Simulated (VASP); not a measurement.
# GdBr3 (Fm-3m) in VASP: single point with PBE

Aim: the single point of GdBr3 with PBE.

Everything below comes from runs of VASP 6.6.1. Logs are shortened: lines on timing, memory, paths and dates and some standing lists are left out, and cuts for length are marked.

### 1 The cell of the first run

The structure is cubic, space group Fm-3m (No. 225). Conventional cell: a = 7.627 Å, b = 7.627 Å, c = 7.627 Å, α = 90.00°, β = 90.00°, γ = 90.00°. Within 4.3 Å of Gd (site symmetry m-3m) lie 14 Br at 3.30 to 3.81 Å. Br (site symmetry m-3m) has 8 Br at 3.30 Å and 6 Gd at 3.81 Å within 4.3 Å. Within 4.3 Å of Br (site symmetry -43m) lie 4 Gd at 3.30 Å and 10 Br at 3.30 to 3.81 Å.

### 2 Single point, PBE, collinear spin, ferromagnetic start (27.73 Å³/atom)

Input file INCAR:

```
SYSTEM = GdBr3
ALGO = Normal
EDIFF = 1E-6
ENCUT = 600
GGA = PE
GGA_COMPAT = .FALSE.
ISIF = 2
ISMEAR = 0
ISPIN = 2
LASPH = .TRUE.
LCHARG = .FALSE.
LMAXMIX = 6
LORBIT = 11
LREAL = .FALSE.
LWAVE = .FALSE.
MAGMOM = 7.53 0 0 0
NBANDS = 32
NELM = 200
PREC = Accurate
SIGMA = 0.05
```

Input file KPOINTS:

```
k-points
0
G
  10 10 10
  0 0 0
```

Input file POSCAR:

```
GdBr3
1.0
    0.0000000000      3.8136818055      3.8136818055
    3.8136818055      0.0000000000      3.8136818055
    3.8136818055      3.8136818055      0.0000000000
Gd Br
1 3
Direct
    0.0000000000      0.0000000000      0.0000000000
    0.5000000000      0.5000000000      0.5000000000
    0.2500000000      0.2500000000      0.2500000000
    0.7500000000      0.7500000000      0.7500000000
```

Potentials or basis: VASP PAW PBE potentials, release 64 (Gd, Br).

Launch:

```sh
$ cat potpaw_PBE.64/Gd/POTCAR potpaw_PBE.64/Br/POTCAR > POTCAR
$ mpirun -np 1 vasp_std > vasp.out
```

OUTCAR:

```text
SYSTEM = GdBr3
   EDIFF = 1E-6
   ENCUT = 600
   GGA = PE
   ISIF = 2
   ISMEAR = 0
   ISPIN = 2
   LASPH = .TRUE.
   LORBIT = 11
   LREAL = .FALSE.
   NELM = 200
   PREC = Accurate

 ion  position               nearest neighbor table
   1  0.000  0.000  0.000-
   2  0.500  0.500  0.500-
   3  0.250  0.250  0.250-
   4  0.750  0.750  0.750-

  LATTYP: Found a face centered cubic cell.
 ALAT       =     7.6273636110

  Lattice vectors:

 A1 = (   0.0000000000,   3.8136818055,   3.8136818055)
 A2 = (   3.8136818055,   0.0000000000,   3.8136818055)
 A3 = (   3.8136818055,   3.8136818055,   0.0000000000)

Analysis of symmetry for initial positions (statically):
=====================================================================
 Subroutine PRICEL returns:
 Original cell was already a primitive cell.

 Routine SETGRP: Setting up the symmetry group for a
 face centered cubic supercell.

 Subroutine GETGRP returns: Found 48 space group operations
 (whereof 48 operations were pure point group operations)
 out of a pool of 48 trial point group operations.

The static configuration has the point symmetry O_h .

Analysis of symmetry for dynamics (positions and initial velocities):
=====================================================================
 Subroutine PRICEL returns:
 Original cell was already a primitive cell.

 Routine SETGRP: Setting up the symmetry group for a
 face centered cubic supercell.

 Subroutine GETGRP returns: Found 48 space group operations
 (whereof 48 operations were pure point group operations)
 out of a pool of 48 trial point group operations.

The dynamic configuration has the point symmetry O_h .

Analysis of structural, dynamic, and magnetic symmetry:
=====================================================================
 Subroutine PRICEL returns:
 Original cell was already a primitive cell.

 Routine SETGRP: Setting up the symmetry group for a
 face centered cubic supercell.

 Subroutine GETGRP returns: Found 48 space group operations
 (whereof 48 operations were pure point group operations)
 out of a pool of 48 trial point group operations.

The overall configuration has the point symmetry O_h .

 Subroutine INISYM returns: Found 48 space group operations
 (whereof 48 operations are pure point group operations),
 and found     1 'primitive' translations

----------------------------------------------------------------------------------------

                                     Primitive cell

  volume of cell :     110.9337

  direct lattice vectors                    reciprocal lattice vectors
     0.000000000  3.813681805  3.813681805    -0.131106900  0.131106900  0.131106900
     3.813681805  0.000000000  3.813681805     0.131106900 -0.131106900  0.131106900
     3.813681805  3.813681805  0.000000000     0.131106900  0.131106900 -0.131106900

  length of vectors
     5.393360532  5.393360532  5.393360532     0.227083812  0.227083812  0.227083812

  position of ions in fractional coordinates (direct lattice)
     0.000000000  0.000000000  0.000000000
     0.500000000  0.500000000  0.500000000
     0.250000000  0.250000000  0.250000000
     0.750000000  0.750000000  0.750000000

  ion indices of the primitive-cell ions
   primitive index   ion index
                 1           1
                 2           2
                 3           3
                 4           4

----------------------------------------------------------------------------------------

 KPOINTS: k-points

Automatic generation of k-mesh.
 Grid dimensions read from file:
 generate k-points for:   10   10   10

 Generating k-lattice:

  Cartesian coordinates                     Fractional coordinates (reciprocal lattice)
    -0.013110690  0.013110690  0.013110690     0.100000000  0.000000000  0.000000000
     0.013110690 -0.013110690  0.013110690     0.000000000  0.100000000  0.000000000
     0.013110690  0.013110690 -0.013110690     0.000000000  0.000000000  0.100000000

  Length of vectors
     0.022708381  0.022708381  0.022708381

  Shift w.r.t. Gamma in fractional coordinates (k-lattice)
     0.000000000  0.000000000  0.000000000

 Subroutine IBZKPT returns following result:
 ===========================================

 Found     47 irreducible k-points:

 Following reciprocal coordinates:
            Coordinates               Weight
  0.000000  0.000000  0.000000      1.000000
  0.100000  0.000000  0.000000      8.000000
  0.200000  0.000000  0.000000      8.000000
  0.300000  0.000000  0.000000      8.000000
  0.400000  0.000000  0.000000      8.000000
  0.500000  0.000000  0.000000      4.000000
[... 16 lines left out ...]
  0.300000  0.300000  0.000000      6.000000
  0.400000  0.300000  0.000000     24.000000
 [... further k-points ...]
   k-points           NKPTS =     47   k-points in BZ     NKDIM =     47   number of bands    NBANDS=     32
   number of dos      NEDOS =    301   number of ions     NIONS =      4
   total plane-waves  NPLWV = 110592
   dimension x,y,z NGX =    48 NGY =   48 NGZ =   48
   dimension x,y,z NGXF=    96 NGYF=   96 NGZF=   96
   ions per type =               1   3
   NGX,Y,Z   is equivalent  to a cutoff of  14.80, 14.80, 14.80 a.u.
   NGXF,Y,Z  is equivalent  to a cutoff of  29.59, 29.59, 29.59 a.u.
 SYSTEM =  GdBr3
   PREC   = accura    normal or accurate (medium, high low for compatibility)
   ISTART =      0    job   : 0-new  1-cont  2-samecut
   ICHARG =      2    charge: 1-file 2-atom 10-const
   ISPIN  =      2    spin polarized calculation?
   LNONCOLLINEAR =      F non collinear calculations
   LSORBIT =      F    spin-orbit coupling
   LASPH  =      T    aspherical Exc in radial PAW
   ENCUT  =  600.0 eV  44.10 Ry    6.64 a.u.  10.77 10.77 10.77*2*pi/ulx,y,z
   NELM   =    200;   NELMIN=  2; NELMDL= -5     # of ELM steps
   EDIFF  = 0.1E-05   stopping-criterion for ELM
   LREAL  =      F    real-space projection
   EDIFFG = 0.1E-04   stopping-criterion for IOM
   NSW    =      0    number of steps for IOM
   IBRION =     -1    ionic relax: 0-MD 1-quasi-New 2-CG
   NFREE  =      0    steps in history (QN), initial steepest desc. (CG)
   ISIF   =      2    stress and relaxation
   ISYM   =      2    0-nonsym 1-usesym 2-fastsym
   POTIM  = 0.5000    time-step for ionic-motion
   TEBEG  =    0.0;   TEEND  =   0.0 temperature during run
   PSTRESS=    0.0 pullay stress
   NELECT =      39.0000    total number of electrons
   NUPDOWN=      -1.0000    fix difference up-down
   EMIN   =  10.00;   EMAX   =-10.00  energy-range for DOS
   EFERMI =   0.00;   METHOD = LEGACY
   ISMEAR =     0;   SIGMA  =   0.05  broadening in eV -4-tet -1-fermi 0-gaus
   EFERMI_NEDOS =   21; number of points for ismear=-14 and -15
   IALGO  =     38    algorithm
   IMIX   =      4    mixing-type and parameters
     AMIX     =   0.40;   BMIX     =  1.00
     AMIX_MAG =   1.60;   BMIX_MAG =  1.00
  volume/ion in A,a.u.               =      27.73       187.15
  Fermi-wavevector in a.u.,A,eV,Ry     =   1.155425  2.183437 18.163885  1.335008
  Thomas-Fermi vector in A             =   2.292054
   LORBIT       =     11    0 simple, 1 ext, 2 COOP (PROOUT), +10 PAW based schemes
   GGA     = PE    functional components
   LHFCALC =     F    Hartree Fock is set to
   AEXX    =    0.0000 exact exchange contribution
   IVDW    =     0    specifies the selected vdW correction
   LEPSILON=     F    determine dielectric tensor
   LRPA    =     F    only Hartree local field effects (RPA)
 spin polarized calculation
 Gauss-broadening in eV      SIGMA  =   0.05
  energy-cutoff  :      600.00
  volume of cell :      110.93
 maximum number of plane-waves:      3727
 NGX is ok and might be reduce to    48
   NGX = 21   NGY = 21   NGZ = 21

 number of electron      38.9999997 magnetization       7.0000360

 Free energy of the ion-electron system (eV)
  ---------------------------------------------------
  ext. energy  EPLUGINS =         0.00000000
  ---------------------------------------------------
  free energy    TOTEN  =       -21.88906720 eV

  energy without entropy =      -21.88906717  energy(sigma->0) =      -21.88906718

 E-fermi :   2.4526     XC(G=0):  -9.4320

 val. band max:        2.3039680033   @ k =   0.5000   0.5000   0.0000
 cond. band min:       2.6236620405   @ k =   0.0000   0.0000   0.0000
 fundamental gap:      0.3196940371
 Fermi energy:         2.4526327461

 spin component 1

 k-point     1 :       0.0000    0.0000    0.0000
  band No.  band energies     occupation
      1     -43.3758      1.00000
      2     -20.6678      1.00000
      3     -20.6678      1.00000
      4     -20.6678      1.00000
      5     -12.5643      1.00000
      6     -11.5821      1.00000
[... 805 lines left out ...]
     30       8.6304      0.00000
     31      10.2645      0.00000

 [... further k-points ...]

 spin component 2

 k-point     1 :       0.0000    0.0000    0.0000
  band No.  band energies     occupation
      1     -40.2928      1.00000
      2     -18.4819      1.00000
      3     -18.4819      1.00000
      4     -18.4819      1.00000
      5     -12.5386      1.00000
      6     -11.5714      1.00000
[... 805 lines left out ...]
     30       8.9077      0.00000
     31      10.4513      0.00000

 [... further k-points ...]

 [bands above 31 left out]

------------------------ aborting loop because EDIFF is reached ----------------------------------------

  FORCE on cell =-STRESS in cart. coord.  units (eV):
  Direction    XX          YY          ZZ          XY          YZ          ZX
  --------------------------------------------------------------------------------------
  -------------------------------------------------------------------------------------
  Total       -1.9133338     -1.9133338     -1.9133338      0.0000000      0.0000000      0.0000000
  in kB      -27.6336320    -27.6336320    -27.6336320      0.0000000      0.0000000      0.0000000
  external PRESSURE =     -27.6336320 kB  Pullay stress =       0.0000000 kB

 VOLUME and BASIS-vectors are now :
 -----------------------------------------------------------------------------
  energy-cutoff  :      600.00
  volume of cell :      110.93
      direct lattice vectors                 reciprocal lattice vectors
     0.000000000  3.813681805  3.813681805    -0.131106900  0.131106900  0.131106900
     3.813681805  0.000000000  3.813681805     0.131106900 -0.131106900  0.131106900
     3.813681805  3.813681805  0.000000000     0.131106900  0.131106900 -0.131106900

 POSITION                                       TOTAL-FORCE (eV/Angst)
 -----------------------------------------------------------------------------------
      0.00000      0.00000      0.00000         0.000000      0.000000     -0.000000
      3.81368      3.81368      3.81368         0.000000      0.000000     -0.000000
      1.90684      1.90684      1.90684         0.000000      0.000000      0.000000
      5.72052      5.72052      5.72052        -0.000000     -0.000000     -0.000000
 -----------------------------------------------------------------------------------
    total drift:                               -0.000000     -0.000000     -0.000000

  FREE ENERGIE OF THE ION-ELECTRON SYSTEM (eV)
  ---------------------------------------------------
  free  energy   TOTEN  =       -21.8890671969 eV

  energy  without entropy=      -21.8890671699  energy(sigma->0) =      -21.88906718

 total charge

# of ion       s       p       d       f       tot
--------------------------------------------------
    1        2.003   5.597   0.268   7.125  14.993
    2        1.623   3.225   0.013   0.000   4.861
    3        1.618   3.212   0.018   0.000   4.849
    4        1.618   3.212   0.018   0.000   4.849
--------------------------------------------------
tot          6.863  15.246   0.318   7.125  29.552

 magnetization (x)

# of ion       s       p       d       f       tot
--------------------------------------------------
    1       -0.008  -0.083   0.045   6.714   6.668
    2        0.002   0.056   0.000   0.000   0.058
    3        0.001   0.008   0.000   0.000   0.009
    4        0.001   0.008   0.000   0.000   0.009
--------------------------------------------------
tot         -0.004  -0.011   0.046   6.714   6.745
```

It took 45 min on 1 thread of AMD EPYC 9R45 (Zen 5), shared host; peak memory 0.61 GiB.

Results:

| Item | Value |
| --- | --- |
| Free energy | -21.8891 eV |
| Pressure | -2.8 GPa |
| Band gap on the k mesh | 0.32 eV (least direct gap 0.35 eV) |
| Net moment | 7.00 μB per cell |
| Site moments | Gd +6.67; Br +0.06, +0.01 (each value once) μB |
| Valence electrons inside the program's atomic spheres | Gd 14.99; Br 4.86, 4.85 (each value once) |

Levels at points of the mesh, in eV from the valence-band top:
Spin up:
| k point | band 20 | band 21 | band 22 | band 23 | band 24 | band 25 | band 26 | band 27 |
| --- | --- | --- | --- | --- | --- | --- | --- | --- |
| (0.00, 0.00, 0.00) | -2.48 | -0.64 | -0.64 | -0.64 | 1.84 | 1.84 | 2.58 | 4.16 |
| (0.50, 0.00, 0.00) | -2.22 | -0.65 | -0.65 | -0.26 | 2.79 | 3.11 | 3.11 | 3.85 |
| (0.50, 0.50, 0.00) | -1.44 | -1.22 | 0.00 | 0.00 | 2.12 | 2.46 | 2.47 | 3.23 |
Spin down:
| k point | band 13 | band 14 | band 15 | band 16 | band 17 | band 18 | band 19 | band 20 |
| --- | --- | --- | --- | --- | --- | --- | --- | --- |
| (0.00, 0.00, 0.00) | -2.52 | -0.57 | -0.57 | -0.57 | 0.32 | 0.40 | 0.40 | 0.40 |
| (0.50, 0.00, 0.00) | -2.25 | -0.53 | -0.53 | -0.19 | 0.32 | 0.34 | 0.34 | 0.36 |
| (0.50, 0.50, 0.00) | -1.38 | -1.35 | -0.12 | -0.12 | 0.35 | 0.38 | 0.41 | 0.41 |

Caveat: spin-orbit coupling is left out, which moves the levels of the heavy elements; semilocal functionals describe open f shells poorly, which spoils levels, moments and volumes. The state reached can hang on the start; a lower one may exist.
